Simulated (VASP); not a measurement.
# LiW3N3 in VASP: settings compared, part 3 of 3

VASP 6.6.1. Earlier steps stand in the parts before.

## Step 5: Single point, r2SCAN

This run uses another cell than the first one, of 10.38 Å³/atom.

Contents of POSCAR:

```
LiW3N3
1.0
    4.1728127000      0.0000000000      0.0000000000
    0.0000000000      4.1728127000      0.0000000000
    0.0000000000      0.0000000000      4.1728127000
Li W N
1 3 3
Direct
    0.0000000000      0.0000000000      0.0000000000
    0.0000000000      0.5000000000      0.5000000000
    0.5000000000      0.0000000000      0.5000000000
    0.5000000000      0.5000000000      0.0000000000
    0.5000000000      0.0000000000      0.0000000000
    0.0000000000      0.5000000000      0.0000000000
    0.0000000000      0.0000000000      0.5000000000
```

Contents of INCAR.step1:

```
ALGO = Normal
EDIFF = 1E-4
ENCUT = 520
GGA = PE
ISMEAR = 0
LASPH = True
LCHARG = False
LREAL = False
LWAVE = True
NBANDS = 39
NELM = 100
PREC = Accurate
SIGMA = 0.1
```

Contents of INCAR.step2:

```
ALGO = Normal
EDIFF = 1E-6
ENCUT = 520
ISIF = 2
ISMEAR = 0
ISTART = 1
LASPH = True
LCHARG = False
LMIXTAU = True
LREAL = False
LWAVE = False
METAGGA = R2SCAN
NBANDS = 39
NELM = 100
PREC = Accurate
SIGMA = 0.1
```

Contents of KPOINTS:

```
k-points
0
Gamma
  10 10 10
```

Run with:

```sh
> cat potpaw_PBE.64/Li_sv/POTCAR potpaw_PBE.64/W_sv/POTCAR potpaw_PBE.64/N/POTCAR > POTCAR
> cp INCAR.step1 INCAR
> mpirun -np 1 vasp_std > vasp.out
> cp INCAR.step2 INCAR
> mpirun -np 1 vasp_std > vasp.out
```

It took 3 min on 1 thread of Intel Xeon 6975P-C (Granite Rapids), shared host; peak memory 0.27 GiB.

Results (log left out):

- Free energy: -188.3027 eV
- Band gap on the k mesh: zero (bands 30 and 31 overlap by 3.12 eV)

Levels at points of the mesh, in eV from the Fermi level:
```tsv
k point	band 27	band 28	band 29	band 30	band 31	band 32	band 33	band 34
(0.00, 0.00, 0.00)	-3.01	-3.01	-3.01	-0.43	-0.43	-0.43	1.26	1.26
(0.50, 0.00, 0.00)	-4.05	-1.52	-1.52	-1.46	-0.59	0.81	0.81	1.58
(0.50, 0.50, 0.00)	-2.49	-2.22	-2.22	0.58	0.74	1.50	1.50	2.20
(0.50, 0.50, 0.50)	-2.96	-2.96	-0.70	2.26	2.26	2.26	2.89	2.89
```

Caveat: the cutoff is under 1.25 times the usual one of these potentials, so pressure, stress and relaxed cells hold a basis-set (Pulay) error; the PAW data sets were made with another functional, which shifts forces and pressure a little; spin-orbit coupling is left out, which moves the levels of the heavy elements.

## Step 6: Relaxation of cell and atoms, PBE

This run uses another cell than the first one, of 10.38 Å³/atom.

Contents of INCAR:

```
  PREC = Accurate
  ENCUT = 600
  EDIFF = 1E-7
  ISMEAR = 0
  SIGMA = 0.1
  LREAL = False
  LASPH = True
  NELM = 80
  ALGO = Normal
  ISIF = 3
  LWAVE = False
  LCHARG = False
  GGA = PE
  IBRION = 2
  NSW = 100
  EDIFFG = -0.01
```

Contents of KPOINTS:

```
regular mesh
0
Gamma
  10 10 10
```

POSCAR is that of step 5.

Potentials or basis: VASP PAW PBE potentials, release 64 (Li_sv, W_sv, N).

Run with:

```sh
> cat potpaw_PBE.64/Li_sv/POTCAR potpaw_PBE.64/W_sv/POTCAR potpaw_PBE.64/N/POTCAR > POTCAR
> mpirun -np 1 vasp_std > vasp.out
```

OUTCAR:

```text
PREC = Accurate
   ENCUT = 600
   EDIFF = 1E-7
   ISMEAR = 0
   LREAL = False
   LASPH = True
   NELM = 80
   ISIF = 3
   GGA = PE
   IBRION = 2
   NSW = 100
   EDIFFG = -0.01

 ion  position               nearest neighbor table
   1  0.000  0.000  0.000-   5 2.09   6 2.09   7 2.09   7 2.09   6 2.09   5 2.09   2 2.95   3 2.95
                             2 2.95   2 2.95   4 2.95   3 2.95   2 2.95   3 2.95   4 2.95   4 2.95
   2  0.000  0.500  0.500-   6 2.09   7 2.09   6 2.09   7 2.09   3 2.95   1 2.95   4 2.95   4 2.95
                             1 2.95   3 2.95   1 2.95   1 2.95   3 2.95   4 2.95   4 2.95   3 2.95
   3  0.500  0.000  0.500-   5 2.09   7 2.09   5 2.09   7 2.09   2 2.95   1 2.95   4 2.95   4 2.95
                             2 2.95   4 2.95   4 2.95   1 2.95   2 2.95   1 2.95   1 2.95   2 2.95
   4  0.500  0.500  0.000-   5 2.09   6 2.09   5 2.09   6 2.09   2 2.95   2 2.95   3 2.95   1 2.95
                             3 2.95   3 2.95   3 2.95   1 2.95   2 2.95   1 2.95   2 2.95   1 2.95
   5  0.500  0.000  0.000-   1 2.09   3 2.09   4 2.09   3 2.09   4 2.09   1 2.09
   6  0.000  0.500  0.000-   1 2.09   2 2.09   4 2.09   2 2.09   1 2.09   4 2.09
   7  0.000  0.000  0.500-   1 2.09   2 2.09   3 2.09   1 2.09   2 2.09   3 2.09

  LATTYP: Found a simple cubic cell.
 ALAT       =     4.1728127000

  Lattice vectors:

 A1 = (   4.1728127000,   0.0000000000,   0.0000000000)
 A2 = (   0.0000000000,   4.1728127000,   0.0000000000)
 A3 = (   0.0000000000,   0.0000000000,   4.1728127000)

Analysis of symmetry for initial positions (statically):
=====================================================================
 Subroutine PRICEL returns:
 Original cell was already a primitive cell.

 Routine SETGRP: Setting up the symmetry group for a
 simple cubic supercell.

 Subroutine GETGRP returns: Found 48 space group operations
 (whereof 48 operations were pure point group operations)
 out of a pool of 48 trial point group operations.

The static configuration has the point symmetry O_h .

Analysis of symmetry for dynamics (positions and initial velocities):
=====================================================================
 Subroutine PRICEL returns:
 Original cell was already a primitive cell.
[... 151 lines left out ...]
 Gauss-broadening in eV      SIGMA  =   0.10
  energy-cutoff  :      600.00
  volume of cell :       72.66
 maximum number of plane-waves:      2469
 NGX is ok and might be reduce to    36
   NGX = 17   NGY = 17   NGZ = 17

--------------------------------------- Ionic step        1  -------------------------------------------

 number of electron      60.0000023 magnetization

 Free energy of the ion-electron system (eV)
  ---------------------------------------------------
  ext. energy  EPLUGINS =         0.00000000
  ---------------------------------------------------
  free energy    TOTEN  =       -69.61701029 eV

  energy without entropy =      -69.60984738  energy(sigma->0) =      -69.61342884

------------------------ aborting loop because EDIFF is reached ----------------------------------------

  FORCE on cell =-STRESS in cart. coord.  units (eV):
  Direction    XX          YY          ZZ          XY          YZ          ZX
  --------------------------------------------------------------------------------------
  -------------------------------------------------------------------------------------
  Total        0.3953991      0.3953991      0.3953991     -0.0000000     -0.0000000      0.0000000
  in kB        8.7188579      8.7188579      8.7188579     -0.0000000     -0.0000000      0.0000000
  external PRESSURE =       8.7188579 kB  Pullay stress =       0.0000000 kB
[... 69 lines left out ...]
--------------------------------------- Ionic step        3  -------------------------------------------

 number of electron      60.0000024 magnetization

 Free energy of the ion-electron system (eV)
  ---------------------------------------------------
  ext. energy  EPLUGINS =         0.00000000
  ---------------------------------------------------
  free energy    TOTEN  =       -69.61752800 eV

  energy without entropy =      -69.61033203  energy(sigma->0) =      -69.61393001

 E-fermi :  10.5060     XC(G=0): -13.1246

 val. band max:       10.3951917839   @ k =   0.4000   0.4000   0.1000
 cond. band min:      10.5211840832   @ k =   0.5000   0.3000   0.2000
 fundamental gap:      0.1259922994
 Fermi energy:        10.5060174104

 k-point     1 :       0.0000    0.0000    0.0000
  band No.  band energies     occupation
      1     -64.4537      2.00000
      2     -64.3852      2.00000
      3     -64.3852      2.00000
      4     -35.3542      2.00000
      5     -28.9850      2.00000
      6     -28.9850      2.00000
[... 925 lines left out ...]
     35      13.1265      0.00000
     36      13.3564      0.00000

 [... further k-points ...]

------------------------ aborting loop because EDIFF is reached ----------------------------------------

  FORCE on cell =-STRESS in cart. coord.  units (eV):
  Direction    XX          YY          ZZ          XY          YZ          ZX
  --------------------------------------------------------------------------------------
  -------------------------------------------------------------------------------------
  Total        0.0013379      0.0013379      0.0013379     -0.0000000     -0.0000000      0.0000000
  in kB        0.0294233      0.0294233      0.0294233     -0.0000000     -0.0000000      0.0000000
  external PRESSURE =       0.0294233 kB  Pullay stress =       0.0000000 kB
[... 22 lines left out ...]
  FREE ENERGIE OF THE ION-ELECTRON SYSTEM (eV)
  ---------------------------------------------------
  free  energy   TOTEN  =       -69.6175279973 eV

  energy  without entropy=      -69.6103320307  energy(sigma->0) =      -69.61393001

 reached required accuracy - stopping structural energy minimisation
```

Run time: 3 min. Hardware: 1 thread of Intel Xeon 6975P-C (Granite Rapids), shared host; peak memory 0.31 GiB.

Results:

```yaml
Free_energy: -69.6175 eV
Relaxed_volume: 10.41 Å³/atom
Relaxed_cell: a = 4.176 Å, b = 4.176 Å, c = 4.176 Å, α = 90.00°, β = 90.00°, γ = 90.00°
Space_group_after_relaxing_to_0.1_Å: Pm-3m (No. 221)
Energy_gained_by_relaxing: 0.1 meV/atom
Ionic_steps: 3
Pressure_after_relaxing: 0.0 GPa
Band_gap_on_the_k_mesh: zero (bands 30 and 31 overlap by 3.04 eV)
```

Step by step:
| step | energy change (eV) | largest force (eV/Å) | pressure (GPa) | volume (Å³) |
| --- | --- | --- | --- | --- |
| 1 | 0.0000 | 0.0000 | 0.87 | 72.66 |
| 2 | 0.0018 | 0.0000 | -1.79 | 73.25 |
| 3 | -0.0005 | 0.0000 | 0.00 | 72.85 |

Final structure:
```
Li W N
1.0
     4.17648    0.00000    0.00000
     0.00000    4.17648    0.00000
     0.00000    0.00000    4.17648
Li W N
1 3 3
Cartesian
  0.0000 0.0000 0.0000
  0.0000 2.0882 2.0882
  2.0882 0.0000 2.0882
  2.0882 2.0882 0.0000
  2.0882 0.0000 0.0000
  0.0000 2.0882 0.0000
  0.0000 0.0000 2.0882
```

Levels at points of the mesh, in eV from the Fermi level:
```tsv
k point	band 28	band 29	band 30	band 31	band 32	band 33
(0.00, 0.00, 0.00)	-2.75	-2.75	-0.46	-0.46	-0.46	1.24
(0.50, 0.00, 0.00)	-1.50	-1.38	-1.38	-0.45	0.80	0.80
(0.50, 0.50, 0.00)	-2.03	-2.03	0.61	0.66	1.49	1.49
(0.50, 0.50, 0.50)	-2.73	-0.44	2.23	2.23	2.23	2.77
```

Caveat: the cutoff is under 1.25 times the usual one of these potentials, so pressure, stress and relaxed cells hold a basis-set (Pulay) error; spin-orbit coupling is left out, which moves the levels of the heavy elements.

## Step 7: The runs side by side

| task | level | cell | k mesh | cutoff (eV) | smearing | gap on the mesh (eV) |
| --- | --- | --- | --- | --- | --- | --- |
| single point | PBE | a = 4.255 Å, 7 atoms | 10 × 10 × 10 | 520 | gaussian 0.1 eV | none |
| single point | PBE | a = 4.308 Å, 7 atoms | 10 × 10 × 10 | 520 | gaussian 0.1 eV | none |
| single point | PBE | a = 4.173 Å, 7 atoms | 6 × 6 × 6 | 520 | gaussian 0.2 eV | none |
| single point | r2SCAN | a = 4.173 Å, 7 atoms | 10 × 10 × 10 | 520 | gaussian 0.1 eV | none |
| relaxation of cell and atoms | PBE | relaxed from a = 4.173 Å, 7 atoms | 10 × 10 × 10 | 600 | gaussian 0.1 eV | none |

Alike in all rows: potentials or basis VASP PAW PBE potentials, release 64 (Li_sv, W_sv, N); no spin polarisation.

Caveats: the cutoff is under 1.25 times the usual one of these potentials, so pressure, stress and relaxed cells hold a basis-set (Pulay) error; spin-orbit coupling is left out, which moves the levels of the heavy elements; the PAW data sets were made with another functional, which shifts forces and pressure a little (at least some runs).

Total energies depend on the potentials used, so only differences within one code and one set of settings carry meaning.

The gap in the log of VASP goes by the Fermi energy; the results here count the filled bands.